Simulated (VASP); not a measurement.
Consider the following.

```
CELL_PARAMETERS angstrom
      0.00000     3.09194     3.09194
      3.09194     0.00000     3.09194
      3.09194     3.09194     0.00000
ATOMIC_POSITIONS crystal
  Mg 0.25000 0.25000 0.25000
  Mg 0.75000 0.75000 0.75000
  Si 0.00000 0.00000 0.00000
```

Calculation: SCAN meta-GGA, VASP's PBE PAW potentials (set 64) (plane waves; VASP 6.6.1). Settings: 520 eV cut-off, 6×6×6 Γ-centred mesh, Gaussian smearing of 0.050 eV, potentials Mg Si.

**Question.** Estimate the energy per atom (σ→0), pressure, band gap (on the k-mesh) with the smallest direct gap where there is one.

**Answer.** 
```yaml
band gap (on the k-mesh): 0.35 eV
smallest direct gap (on the k-mesh): 2.50 eV
energy per atom (σ→0): -6820 meV/atom
pressure: 4.22 GPa
```

Only differences to runs with the same potentials and settings are physical.

The compound is Mg2Si in the antifluorite structure. This cell is one point of a volume scan, at 0.94 of the reference volume.
